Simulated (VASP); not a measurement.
Computed with PBE GGA, VASP's PBE PAW potentials (set 64) (plane waves; VASP).

The input files of a VASP run:

### POSCAR
```
Zn4SSe3
1
    5.6590401444     0.0000000000     0.0000000000
    0.0000000000     5.6590401444     0.0000000000
    0.0000000000     0.0000000000     5.6590401444
Zn S Se
4 1 3
Direct
  0.0065160611   0.0065160611   0.0065160611
  0.4934839389   0.4934839389   0.0065160611
  0.4934839389   0.0065160611   0.4934839389
  0.0065160611   0.4934839389   0.4934839389
  0.2500000000   0.2500000000   0.2500000000
  0.7500000000   0.7500000000   0.2500000000
  0.7500000000   0.2500000000   0.7500000000
  0.2500000000   0.7500000000   0.7500000000
```

**INCAR**
```
SYSTEM = Zn4SSe3
PREC = Accurate; ENCUT = 400; LREAL = .False.
LASPH = .True.
EDIFF = 1E-6; NELM = 100; ALGO = Normal
LMAXMIX = 4
ISMEAR = 0; SIGMA = 0.05
GGA = PE
LWAVE = .True.; LCHARG = .False.
```

### KPOINTS
```
Automatic mesh
0
Gamma
4 4 4
0 0 0
```

POTCAR, in this order: Zn S Se (PBE.64 set). Program: vasp_std.

Output

OUTCAR:
```
 ion  position               nearest neighbor table
   1  0.007  0.007  0.007-   5 2.39   6 2.47   7 2.47   8 2.47
   2  0.493  0.493  0.007-   5 2.39   6 2.47   7 2.47   8 2.47
   3  0.493  0.007  0.493-   5 2.39   6 2.47   7 2.47   8 2.47
   4  0.007  0.493  0.493-   5 2.39   6 2.47   7 2.47   8 2.47
   5  0.250  0.250  0.250-   1 2.39   2 2.39   3 2.39   4 2.39
   6  0.750  0.750  0.250-   1 2.47   2 2.47   3 2.47   4 2.47
   7  0.750  0.250  0.750-   1 2.47   2 2.47   3 2.47   4 2.47
   8  0.250  0.750  0.750-   1 2.47   2 2.47   3 2.47   4 2.47
  LATTYP: Found a simple cubic cell.
 ALAT       =     5.6590401444
 Subroutine PRICEL returns:
 Original cell was already a primitive cell.
 Subroutine GETGRP returns: Found 24 space group operations
The static configuration has the point symmetry C_3v.
 The point group associated with its full space group is T_d .
The dynamic configuration has the point symmetry C_3v.
 Subroutine INISYM returns: Found 24 space group operations
 Subroutine IBZKPT returns following result:
 Found     10 irreducible k-points:

 Following reciprocal coordinates:
            Coordinates               Weight
  0.000000  0.000000  0.000000      1.000000
  0.250000  0.000000  0.000000      6.000000
  0.500000  0.000000  0.000000      3.000000
  0.250000  0.250000  0.000000     12.000000
  0.500000  0.250000  0.000000     12.000000
  0.500000  0.500000  0.000000      3.000000
  0.250000  0.250000  0.250000      8.000000
  0.500000  0.250000  0.250000     12.000000
  0.500000  0.500000  0.250000      6.000000
  0.500000  0.500000  0.500000      1.000000
   k-points           NKPTS =     10   k-points in BZ     NKDIM =     10   number of bands    NBANDS=     43
   number of dos      NEDOS =    301   number of ions     NIONS =      8
   total plane-waves  NPLWV =  64000
   dimension x,y,z NGX =    40 NGY =   40 NGZ =   40
   dimension x,y,z NGXF=    80 NGYF=   80 NGZF=   80
   ions per type =               4   1   3
   PREC   = accura    normal or accurate (medium, high low for compatibility)
   ISTART =      0    job   : 0-new  1-cont  2-samecut
   ICHARG =      2    charge: 1-file 2-atom 10-const
   ISPIN  =      1    spin polarized calculation?
   LNONCOLLINEAR =      F non collinear calculations
   LSORBIT =      F    spin-orbit coupling
   INIWAV =      1    electr: 0-lowe 1-rand  2-diag
   ENCUT  =  400.0 eV  29.40 Ry    5.42 a.u.   9.23  9.23  9.23*2*pi/ulx,y,z
   NELM   =    100;   NELMIN=  2; NELMDL= -5     # of ELM steps
   EDIFF  = 0.1E-05   stopping-criterion for ELM
   LREAL  =      F    real-space projection
   NLSPLINE    = F    spline interpolate recip. space projectors
   LMAXMIX     =    4 max onsite mixed and CHGCAR
   VOSKOWN=      0    Vosko Wilk Nusair interpolation
   EDIFFG = 0.1E-04   stopping-criterion for IOM
   NSW    =      0    number of steps for IOM
   NBLOCK =      1;   KBLOCK =      1    inner block; outer block
   IBRION =     -1    ionic relax: 0-MD 1-quasi-New 2-CG
   NFREE  =      0    steps in history (QN), initial steepest desc. (CG)
   ISIF   =      2    stress and relaxation
   ISYM   =      2    0-nonsym 1-usesym 2-fastsym
   TEIN   =    0.0    initial temperature
   TEBEG  =    0.0;   TEEND  =   0.0 temperature during run
   SMASS  =  -3.00    Nose mass-parameter (am)
   PSTRESS=    0.0 pullay stress
   NELECT =      72.0000    total number of electrons
   EFERMI =   0.00;   METHOD = LEGACY
   ISMEAR =     0;   SIGMA  =   0.05  broadening in eV -4-tet -1-fermi 0-gaus
   IALGO  =     38    algorithm
   LDIAG  =      T    sub-space diagonalisation (order eigenvalues)
   IMIX   =      4    mixing-type and parameters
     AMIX     =   0.40;   BMIX     =  1.00
     AMIX_MAG =   1.60;   BMIX_MAG =  1.00
     AMIN     =   0.10
   GGA     = PE    functional components
   VOSKOWN =     0    Vosko Wilk Nusair interpolation
...
```

OSZICAR:
```
       N       E                     dE             d eps       ncg     rms          rms(c)
DAV:   1     0.508544258699E+03    0.50854E+03   -0.28482E+04   860   0.161E+03
DAV:   2     0.355721649907E+02   -0.47297E+03   -0.45977E+03   892   0.383E+02
DAV:   3    -0.238782692977E+02   -0.59450E+02   -0.59000E+02   949   0.135E+02
DAV:   4    -0.261606881716E+02   -0.22824E+01   -0.22739E+01   989   0.262E+01
DAV:   5    -0.261888957703E+02   -0.28208E-01   -0.28190E-01   999   0.291E+00    0.105E+01
DAV:   6    -0.248738383663E+02    0.13151E+01   -0.31580E+00  1201   0.368E+01    0.801E+00
DAV:   7    -0.248952211487E+02   -0.21383E-01   -0.26649E+00   916   0.676E+00    0.329E+00
DAV:   8    -0.248815591511E+02    0.13662E-01   -0.15010E-01  1076   0.419E+00    0.127E+00
DAV:   9    -0.248829473968E+02   -0.13882E-02   -0.29724E-02  1066   0.226E+00    0.324E-01
DAV:  10    -0.248830547319E+02   -0.10734E-03   -0.25184E-03   961   0.487E-01    0.194E-01
DAV:  11    -0.248834396412E+02   -0.38491E-03   -0.12965E-03  1063   0.153E-01    0.577E-02
DAV:  12    -0.248834264885E+02    0.13153E-04   -0.23420E-04  1042   0.888E-02    0.404E-02
DAV:  13    -0.248834632443E+02   -0.36756E-04   -0.11066E-04   902   0.620E-02    0.271E-02
DAV:  14    -0.248834631331E+02    0.11121E-06   -0.10785E-05  1044   0.479E-02    0.750E-03
DAV:  15    -0.248834640972E+02   -0.96417E-06   -0.33339E-06   662   0.883E-03
   1 F= -.24883464E+02 E0= -.24883464E+02  d E =-.107684E-15
```

**OUTCAR**
```
------------------------ aborting loop because EDIFF is reached ----------------------------------------
  FORCE on cell =-STRESS in cart. coord.  units (eV):
  Direction    XX          YY          ZZ          XY          YZ          ZX
  --------------------------------------------------------------------------------------
  Total       -0.0221514     -0.0221514     -0.0221514      0.0000000     -0.0000000     -0.0000000
  in kB       -0.1958321     -0.1958321     -0.1958321      0.0000000     -0.0000000     -0.0000000
  external PRESSURE =      -0.1958321 kB  Pullay stress =       0.0000000 kB
  volume of cell :      181.23
      direct lattice vectors                 reciprocal lattice vectors
     5.659040144  0.000000000  0.000000000     0.176708412  0.000000000  0.000000000
     0.000000000  5.659040144  0.000000000     0.000000000  0.176708412  0.000000000
     0.000000000  0.000000000  5.659040144     0.000000000  0.000000000  0.176708412
 POSITION                                       TOTAL-FORCE (eV/Angst)
 -----------------------------------------------------------------------------------
      0.03687      0.03687      0.03687         0.006763      0.006763      0.006763
      2.79265      2.79265      0.03687        -0.006763     -0.006763      0.006763
      2.79265      0.03687      2.79265        -0.006763      0.006763     -0.006763
      0.03687      2.79265      2.79265         0.006763     -0.006763     -0.006763
      1.41476      1.41476      1.41476        -0.000000      0.000000      0.000000
      4.24428      4.24428      1.41476        -0.000000      0.000000     -0.000000
      4.24428      1.41476      4.24428        -0.000000     -0.000000      0.000000
      1.41476      4.24428      4.24428         0.000000      0.000000     -0.000000
 -----------------------------------------------------------------------------------
    total drift:                               -0.000000     -0.000000     -0.000000
  FREE ENERGIE OF THE ION-ELECTRON SYSTEM (eV)
  ---------------------------------------------------
  free  energy   TOTEN  =       -24.8834640972 eV

  energy  without entropy=      -24.8834640972  energy(sigma->0) =      -24.88346410
```
(Selected blocks of OUTCAR.)

File OUTCAR:
```
 val. band max:        1.4881497844   @ k =   0.0000   0.0000   0.0000

 cond. band min:       2.8054114726   @ k =   0.0000   0.0000   0.0000


 Fermi energy:         1.7626445855

 k-point     1 :       0.0000    0.0000    0.0000
  band No.  band energies     occupation
      1     -11.5660      2.00000
      2     -10.5681      2.00000
      3     -10.5174      2.00000
      4     -10.5174      2.00000
      5      -4.9312      2.00000
      6      -4.9312      2.00000
      7      -4.9312      2.00000
      8      -4.8799      2.00000
      9      -4.8799      2.00000
     10      -4.8799      2.00000
     11      -4.6750      2.00000
     12      -4.6750      2.00000
     13      -4.6750      2.00000
     14      -4.6572      2.00000
     15      -4.6572      2.00000
     16      -4.6572      2.00000
     17      -4.5534      2.00000
     18      -4.5534      2.00000
     19      -4.5018      2.00000
     20      -4.5018      2.00000
     21      -4.5018      2.00000
     22      -4.3877      2.00000
     23      -4.3877      2.00000
     24      -4.3481      2.00000
     25      -3.1202      2.00000
     26      -3.1202      2.00000
     27      -3.1202      2.00000
     28      -0.7401      2.00000
     29      -0.7401      2.00000
     30      -0.7401      2.00000
     31      -0.5179      2.00000
     32      -0.5179      2.00000
     33      -0.5179      2.00000
     34       1.4881      2.00000
     35       1.4881      2.00000
     36       1.4881      2.00000
     37       2.8054      0.00000
     38       4.5052      0.00000
     39       4.5052      0.00000
     40       4.8550      0.00000
     41       5.0644      0.00000
     42       5.0644      0.00000
     43       5.0644      0.00000

 k-point     2 :       0.2500    0.0000    0.0000
  band No.  band energies     occupation
      1     -11.4344      2.00000
      2     -10.7113      2.00000
      3     -10.5463      2.00000
      4     -10.5149      2.00000
      5      -4.9389      2.00000
...
```
